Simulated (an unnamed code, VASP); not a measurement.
# Cross-check of Ti2NO2 (Ti2NO2 MXene, 1 layer) between VASP and the unnamed code, part 2 of 2

One calculation is typed for both programs; each brings its own data sets. How far apart do they land? Of the first pair: The structure shown is the start of the unnamed-code relaxation below; VASP solves that cell, so the two are compared at the walk's first step.

VASP 6.6.1 and the unnamed code.

So far: Set-up; the unnamed code: relaxation, PBE.

### Step 3. VASP: single point, PBE, start cell, pair 1

Level of this step: PBE, no spin polarisation; plane waves and PAW (O, Ti_sv, N) (VASP).

The same cell, functional, mesh and smearing now go to VASP, with its own data sets.

Lines of VASP's logs that name or quote its potential files are left out.

File INCAR:

```
SYSTEM = Ti2NO2
PREC = Accurate
ENCUT = 520
EDIFF = 1E-06
NELM = 120
ISMEAR = -1
SIGMA = 0.05
LREAL = .FALSE.
ALGO = Normal
GGA = PE
NBANDS = 26
LASPH = .TRUE.
LORBIT = 11
LWAVE = .FALSE.
LCHARG = .FALSE.
ISIF = 2
LDIPOL = .TRUE.
IDIPOL = 3
DIPOL = 0.5 0.5 0.5
LVHAR = .TRUE.
GGA_COMPAT = .FALSE.
NELMDL = -8
KPAR = 2
```

File POSCAR:

```
Ti2NO2
1.0
    3.0287400000      0.0000000000      0.0000000000
   -1.5143700000      2.6229660000      0.0000000000
    0.0000000000      0.0000000000     20.7158410000
O Ti N
2 2 1
Direct
    0.3333333333      0.6666666667      0.3861779012
    0.6666666667      0.3333333333      0.6138220988
    0.6666666667      0.3333333333      0.4423117796
    0.3333333333      0.6666666667      0.5576882204
    0.0000000000      0.0000000000      0.5000000000
```

File KPOINTS:

```
Automatic mesh
0
Gamma
12 12 1
0 0 0
```

PAW data sets: O, Ti_sv and N (PBE family, release 64).

The run is started by

```console
$ mpirun -np 2 vasp_std
```

Numbers of over 12 decimals in the logs are rounded to 6 here.

The program printed:

```text
[banner, memory and clock lines left out]
running    2 mpi-ranks, on    1 nodes
 distrk:  each k-point on    1 cores,    2 groups
 distr:  one band on    1 cores,    1 groups

 POSCAR found type information on POSCAR O TiN
 POSCAR found :  3 types and       5 ions
 LDA part: xc-table for (Slater+PW92), standard interpolation
 POSCAR, INCAR and KPOINTS ok, starting setup
 FFT: planning ... GRIDC
 FFT: planning ... GRID_SOFT
 FFT: planning ... GRID
 WAVECAR not read
 entering main loop
       N       E                     dE             d eps       ncg     rms          rms(c)
DAV:   1     0.509654374023E+03    0.50965E+03   -0.21544E+04  1108   0.148E+03
DAV:   2     0.300180690376E+02   -0.47964E+03   -0.46978E+03  1146   0.451E+02
DAV:   3    -0.520585823758E+02   -0.82077E+02   -0.81097E+02  1560   0.172E+02
DAV:   4    -0.580424287784E+02   -0.59838E+01   -0.59786E+01  1584   0.433E+01
DAV:   5    -0.585344177856E+02   -0.49199E+00   -0.49194E+00  1470   0.920E+00
DAV:   6    -0.585491476062E+02   -0.14730E-01   -0.14730E-01  1552   0.200E+00
DAV:   7    -0.585499142647E+02   -0.76666E-03   -0.76665E-03  1452   0.316E-01
DAV:   8    -0.585499229784E+02   -0.87136E-05   -0.87138E-05  1552   0.462E-02    0.260E+01
DAV:   9    -0.477396267781E+02    0.10810E+02   -0.12556E+02  1330   0.849E+01    0.165E+01
DAV:  10    -0.462318077218E+02    0.15078E+01   -0.59152E+01  1342   0.454E+01    0.861E+00
DAV:  11    -0.451636113645E+02    0.10682E+01   -0.54430E+00  1350   0.177E+01    0.345E+00
DAV:  12    -0.453450283337E+02   -0.18142E+00   -0.24597E+00  1508   0.933E+00    0.363E+00
DAV:  13    -0.452325521014E+02    0.11248E+00   -0.30016E+00  1340   0.974E+00    0.166E+00
DAV:  14    -0.452042243632E+02    0.28328E-01   -0.11082E-01  1368   0.251E+00    0.127E+00
[...]
DAV:  21    -0.451805722063E+02   -0.18800E-04   -0.10334E-05  1146   0.246E-02    0.132E-02
DAV:  22    -0.451805985937E+02   -0.26387E-04   -0.24429E-05  1208   0.280E-02    0.168E-03
DAV:  23    -0.451806214346E+02   -0.22841E-04   -0.74105E-06  1142   0.147E-02    0.830E-03
DAV:  24    -0.451806330935E+02   -0.11659E-04   -0.21280E-06   768   0.107E-02    0.439E-03
DAV:  25    -0.451806396775E+02   -0.65840E-05   -0.27887E-06   832   0.822E-03    0.132E-03
DAV:  26    -0.451806436406E+02   -0.39631E-05   -0.52650E-07   520   0.584E-03    0.109E-03
DAV:  27    -0.451806461912E+02   -0.25507E-05   -0.19881E-07   538   0.360E-03    0.666E-04
DAV:  28    -0.451806466575E+02   -0.46624E-06   -0.47204E-08   510   0.139E-03
   1 F= -.45180647E+02 E0= -.45170806E+02  d E =-.196806E-01
```

Hardware: 2 MPI ranks of Intel Xeon Platinum 8375C at 2.90GHz (Ice Lake), shared host.

OUTCAR, selected parts (step 3):

```text
ion  position               nearest neighbor table
   1  0.333  0.667  0.386-   3 2.10   3 2.10   3 2.10
   2  0.667  0.333  0.614-   4 2.10   4 2.10   4 2.10
   3  0.667  0.333  0.442-   1 2.10   1 2.10   1 2.10   5 2.12   5 2.12   5 2.12
   4  0.333  0.667  0.558-   2 2.10   2 2.10   2 2.10   5 2.12   5 2.12   5 2.12
   5  0.000  0.000  0.500-   3 2.12   4 2.12   3 2.12   4 2.12   3 2.12   4 2.12

  LATTYP: Found a hexagonal cell.
 ALAT       =     3.0287400000
 C/A-ratio  =     6.8397554759

 Subroutine GETGRP returns: Found 12 space group operations
 (whereof 12 operations were pure point group operations)

The static configuration has the point symmetry D_3d.

 Found     19 irreducible k-points:

   k-points           NKPTS =     19   k-points in BZ     NKDIM =     19   number of bands    NBANDS=     26

   dimension x,y,z NGX =    24 NGY =   24 NGZ =  160
   dimension x,y,z NGXF=    48 NGYF=   48 NGZF=  320

   ENCUT  =  520.0 eV  38.22 Ry    6.18 a.u.   5.63  5.63 38.52*2*pi/ulx,y,z

   NELECT =      41.0000    total number of electrons

 k-points in reciprocal lattice and weights: Automatic mesh
   0.00000000  0.00000000  0.00000000       0.007
   0.08333333  0.00000000  0.00000000       0.042
   0.16666667  0.00000000  0.00000000       0.042
   0.25000000  0.00000000  0.00000000       0.042
   0.33333333  0.00000000  0.00000000       0.042
   0.41666667  0.00000000  0.00000000       0.042
   0.50000000  0.00000000  0.00000000       0.021
   0.08333333  0.08333333  0.00000000       0.042
   0.16666667  0.08333333  0.00000000       0.083
[...]
0.33333333  0.25000000  0.00000000       0.083
   0.33333333  0.33333333  0.00000000       0.014

 dipolmoment           0.000000      0.000000     -0.000000 electrons x Angstroem

 average (electrostatic) potential at core
       1 -77.7668       2 -77.7668       3 -84.7109       4 -84.7109       5 -72.1875

 E-fermi :  -2.6817

 k-point     1 :       0.0000    0.0000    0.0000
  band No.  band energies     occupation
    ...
     16      -5.7376      2.00000
     17      -5.7376      2.00000
     18      -4.6464      2.00000
     19      -4.3501      2.00000
     20      -4.3501      2.00000
     21      -2.5821      0.24024
     22      -2.5821      0.24024
     23      -1.9748      0.00000
     24      -1.3076      0.00000
     25      -1.3076      0.00000
    ...

 k-point     2 :       0.0833    0.0000    0.0000
  band No.  band energies     occupation
    ...
     16      -6.0236      2.00000
     17      -5.7206      2.00000
     18      -4.7900      2.00000
     19      -4.5588      2.00000
     20      -4.4538      2.00000
     21      -2.5429      0.11719
     22      -2.3623      0.00336
     23      -1.9260      0.00000
     24      -1.2580      0.00000
     25      -1.2449      0.00000
    ...

 k-point     3 :       0.1667    0.0000    0.0000
  band No.  band energies     occupation
    ...
     17      -5.6931      2.00000
     18      -5.5815      2.00000
     19      -4.9149      2.00000
     20      -4.4204      2.00000
     21      -2.7270      1.42440
     22      -1.9896      0.00000
     23      -1.6226      0.00000
     24      -1.1444      0.00000
     25      -1.0511      0.00000
     26      -0.4898      0.00000

  Total       -4.4635383     -4.4635390     -5.0181177      0.0000000      0.0000000      0.0000000
  in kB      -43.4542866    -43.4542938    -48.8533338      0.0000000      0.0000000      0.0000000
  external PRESSURE =     -45.2539714 kB  Pullay stress =       0.0000000 kB

  energy-cutoff  :      520.00
  volume of cell :      164.57
      direct lattice vectors                 reciprocal lattice vectors
     3.028740000  0.000000000  0.000000000     0.330170302  0.190623897  0.000000000
    -1.514370000  2.622966000  0.000000000     0.000000000  0.381247794  0.000000000
     0.000000000  0.000000000 20.715841000     0.000000000  0.000000000  0.048272238

 POSITION                                       TOTAL-FORCE (eV/Angst)
 -----------------------------------------------------------------------------------
     -0.00000      1.74864      8.00000        -0.000000      0.000000      2.995486
      1.51437      0.87432     12.71584         0.000000     -0.000000     -2.995486
      1.51437      0.87432      9.16286        -0.000000     -0.000000     -3.836901
     -0.00000      1.74864     11.55298        -0.000000     -0.000000      3.836901
      0.00000      0.00000     10.35792        -0.000000     -0.000000      0.000000
 -----------------------------------------------------------------------------------
    total drift:                                0.000000      0.000000     -0.000000

  FREE ENERGIE OF THE ION-ELECTRON SYSTEM (eV)
  ---------------------------------------------------
  free  energy   TOTEN  =       -45.1806466575 eV

  energy  without entropy=      -45.1609660332  energy(sigma->0) =      -45.17080635

 vacuum level on the upper side and lower side of the slab         4.692         4.692

 total charge
# of ion       s       p       d       tot
------------------------------------------
    1        1.581   3.333   0.000   4.915
    2        1.581   3.333   0.000   4.915
    3        2.185   6.218   1.809  10.212
    4        2.185   6.218   1.809  10.212
    5        1.252   2.512   0.000   3.764
--------------------------------------------------
tot          8.785  21.615   3.617  34.017

[... 3 further parts left out ...]
```

This run has no spin polarisation, so a moment on Ti, if there is one, isn't seen. Its electron count is odd, so without a moment it is a metal by construction.

### Step 4. Side by side

Known differences besides the potentials themselves: the cutoff is 420 eV in the unnamed code and 520 eV in VASP. Total energies have different zeros and are not compared.

Forces (eV/Å; atoms numbered as in POSCAR):

| atom | unnamed code x, y, z | VASP x, y, z |
| --- | --- | --- |
| O1 | 0.000, 0.000, 3.042 | 0.000, 0.000, 2.995 |
| O2 | 0.000, 0.000, -3.042 | 0.000, 0.000, -2.995 |
| Ti3 | 0.000, 0.000, -3.847 | 0.000, 0.000, -3.837 |
| Ti4 | 0.000, 0.000, 3.847 | 0.000, 0.000, 3.837 |
| N5 | 0.000, 0.000, 0.000 | 0.000, 0.000, 0.000 |

The forces differ by 17 meV/Å r.m.s., which is 1.0 % of the r.m.s. force of 1.777 eV/Å (both taken over all components). Where the cell holds vacuum, a pressure given here is an average over it and none of the material.

### Step 5. The unnamed code: relaxation, PBE

This run makes the geometry at which the two programs are then compared.

The structure compared here is the end of the unnamed-code relaxation.

This is the run of step 2 again, met here at its other cell.

### Step 6. VASP: single point, PBE, cell relaxed in part, pair 2

The same cell, functional, mesh and smearing now go to VASP, with its own data sets.

Edit INCAR of step 3 so:

```diff
@@ -2,3 +2,3 @@
 PREC = Accurate
-ENCUT = 520
+ENCUT = 600
 EDIFF = 1E-06
```

File POSCAR:

```
Ti2NO2
1.0
    2.9986469302      0.0000000000      0.0000000000
   -1.4993234651      2.5969044185      0.0000000000
    0.0000000000      0.0000000000     20.7158413340
O Ti N
2 2 1
Direct
    0.3333333333      0.6666666667      0.3934376688
    0.6666666667      0.3333333333      0.6065623312
    0.6666666667      0.3333333333      0.4388672330
    0.3333333333      0.6666666667      0.5611327670
    0.0000000000      0.0000000000      0.5000000000
```

KPOINTS is that of step 3.

The run is started by

```console
$ mpirun -np 2 vasp_std
```

The program printed:

```text
[... set-up lines as in an earlier step ...]
 entering main loop
       N       E                     dE             d eps       ncg     rms          rms(c)
DAV:   1     0.562045316924E+03    0.56205E+03   -0.22674E+04  1084   0.164E+03
DAV:   2     0.366788932122E+02   -0.52537E+03   -0.51356E+03  1162   0.478E+02
DAV:   3    -0.516779323358E+02   -0.88357E+02   -0.87212E+02  1486   0.185E+02
DAV:   4    -0.587209216535E+02   -0.70430E+01   -0.70115E+01  1598   0.499E+01
[...]
DAV:  25    -0.459848463294E+02   -0.68347E-05   -0.39178E-07   558   0.380E-03    0.782E-04
DAV:  26    -0.459848478677E+02   -0.15384E-05   -0.12665E-07   494   0.257E-03    0.186E-04
DAV:  27    -0.459848482052E+02   -0.33752E-06   -0.40367E-08   494   0.110E-03
   1 F= -.45984848E+02 E0= -.45971386E+02  d E =-.269246E-01
```

OUTCAR, selected parts (step 6):

```text
  Total        0.1741256      0.1741256      0.0520122      0.0000000      0.0000000      0.0000000
  in kB        1.7293756      1.7293756      0.5165733      0.0000000      0.0000000      0.0000000
  external PRESSURE =       1.3251082 kB  Pullay stress =       0.0000000 kB

 POSITION                                       TOTAL-FORCE (eV/Angst)
 -----------------------------------------------------------------------------------
     -0.00000      1.73127      8.15039        -0.000000     -0.000000     -0.050569
      1.49932      0.86563     12.56545        -0.000000      0.000000      0.050569
      1.49932      0.86563      9.09150         0.000000      0.000000      0.020515
     -0.00000      1.73127     11.62434        -0.000000      0.000000     -0.020515
      0.00000      0.00000     10.35792        -0.000000      0.000000     -0.000000
 -----------------------------------------------------------------------------------
    total drift:                               -0.000000      0.000000     -0.000000

  FREE ENERGIE OF THE ION-ELECTRON SYSTEM (eV)
  ---------------------------------------------------
  free  energy   TOTEN  =       -45.9848482052 eV

  energy  without entropy=      -45.9579235771  energy(sigma->0) =      -45.97138589

[... 1 part as in an earlier step ...]

[... 2 further parts left out ...]
[key lines of the parts left out:]
E-fermi :  -1.3024
```

### Step 7. Differences

What differs besides the data sets and the points named for the pairs above, as far as they apply: the cutoff is 420 eV in the unnamed code and 600 eV in VASP; the unnamed code's pressure holds a Pulay correction, VASP's none. Total energies have different zeros and are not compared.

The two programs side by side:

| quantity | unnamed code | VASP | difference |
| --- | --- | --- | --- |
| pressure (GPa) | -0.01 | 0.13 | -0.14 |
| work function, lower of the two faces (eV) | 5.72 | 5.75 | -0.03 |
| work function, higher of the two faces (eV) | 5.72 | 5.75 | -0.03 |

The largest component of a force difference here is 52 meV/Å. Where the cell holds vacuum, a pressure given here is an average over it and none of the material.

### Step 8. Results

| Item | Value |
| --- | --- |
| r.m.s. force difference (single point, PBE, start cell, pair 1) | 0.98 % of the r.m.s. force |
| r.m.s. force difference (single point, PBE, cell relaxed in part, pair 2) | 20 meV/Å |

**Reading.** The r.m.s. force difference is 20 meV/Å (single point, PBE, cell relaxed in part, pair 2), beyond the 12 meV/Å picked in this series as the mark of a large difference. What causes the difference of the single point, PBE, cell relaxed in part, pair 2 pair stays open here. Such differences can come from data sets, numerical settings and the points named under the comparisons, not from the functional's error against experiment.

[Lines on the potential files, build, host, timing and source positions are cut from VASP's logs without a mark.]

[Logs are printed without paths, hosts, clocks, repeated set-up lines and the standing remarks that a program may print on its own settings, such as how far it seeks lower states.]

[Hosts, paths, dates, database ids (printed as entryN), source tags and the programs' standing remarks are cut or masked in the printed files.]

[VASP runs that did not converge can be left out without a line of their own.]
